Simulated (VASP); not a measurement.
# A VASP 6.6.1 single-point calculation on BP

INCAR

```
ENCUT = 520
EDIFF = 1E-7
NBANDS = 11
GGA = PE
LASPH = .TRUE.
ISIF = 2
LREAL = .FALSE.
LWAVE = .FALSE.
NSW = 0
LCHARG = .FALSE.
NELM = 83
ISMEAR = 2
IBRION = -1
SIGMA = 0.8
PREC = Accurate
```

KPOINTS

```
KPOINTS created by Atomic Simulation Environment
0
Gamma
10 10 10
0 0 0
```

POSCAR

```
B  P
 1.0000000000000000
     0.0000000000000000    2.2909988256000000    2.2909988256000000
     2.2909988256000000    0.0000000000000000    2.2909988256000000
     2.2909988256000000    2.2909988256000000    0.0000000000000000
 B   P
   1   1
Cartesian
  0.0000000000000000  0.0000000000000000  0.0000000000000000
  1.1454994128000000  1.1454994128000000  1.1454994128000000
```

The recommended PBE PAW datasets give the neutral cell 8 valence electrons.

Command

```
mpirun -np 1 vasp_std
```

Problem. Predict the outcome of this run.

Solution. It converged. Results: gap between bands v and c on the k mesh 1.28 eV; least direct gap on the k mesh 3.36 eV; pressure -3.6 GPa. Band v is the last that the valence electrons fill when counted band by band, and c is the next.

OSZICAR

```
N       E                     dE             d eps       ncg     rms          rms(c)
DAV:   1     0.904933696552E+01    0.90493E+01   -0.39956E+03  1034   0.655E+02
DAV:   2    -0.129175255200E+02   -0.21967E+02   -0.20869E+02  1371   0.107E+02
DAV:   3    -0.135690000616E+02   -0.65147E+00   -0.64950E+00  1305   0.161E+01
DAV:   4    -0.135713912455E+02   -0.23912E-02   -0.23909E-02  1185   0.118E+00
DAV:   5    -0.135714050590E+02   -0.13814E-04   -0.13813E-04  1287   0.871E-02    0.691E+00
DAV:   6    -0.130134339595E+02    0.55797E+00   -0.13091E+00  1160   0.486E+00    0.373E+00
DAV:   7    -0.129313203817E+02    0.82114E-01   -0.20588E-01  1280   0.226E+00    0.129E+00
DAV:   8    -0.129238457356E+02    0.74746E-02   -0.25420E-02  1218   0.903E-01    0.182E-01
DAV:   9    -0.129241753205E+02   -0.32958E-03   -0.72194E-04  1204   0.178E-01    0.112E-01
DAV:  10    -0.129243732985E+02   -0.19798E-03   -0.24878E-04  1146   0.988E-02    0.272E-02
DAV:  11    -0.129243839792E+02   -0.10681E-04   -0.11295E-05  1316   0.223E-02    0.307E-02
DAV:  12    -0.129243850469E+02   -0.10677E-05   -0.44631E-06  1169   0.104E-02    0.122E-02
DAV:  13    -0.129243849219E+02    0.12504E-06   -0.11515E-07   963   0.224E-03    0.525E-03
DAV:  14    -0.129243849896E+02   -0.67755E-07   -0.38965E-08   583   0.115E-03
   1 F= -.12924385E+02 E0= -.12924328E+02  d E =-.227449E-03
```

One setting is odd (smearing far too wide), but here it hardly changes the result.

On sound settings PBE gives a gap of 1.28 eV on its mesh and a pressure of -3.6 GPa for the intended cell. This run's energy (σ→0) differs from it by 0 meV an atom.

Timing: the VASP run behind this (2 atoms in its input) needed 7.2 s (wall time) on one MPI rank of Intel Xeon Platinum 8488C. The host was shared with other jobs, which can slow a run.
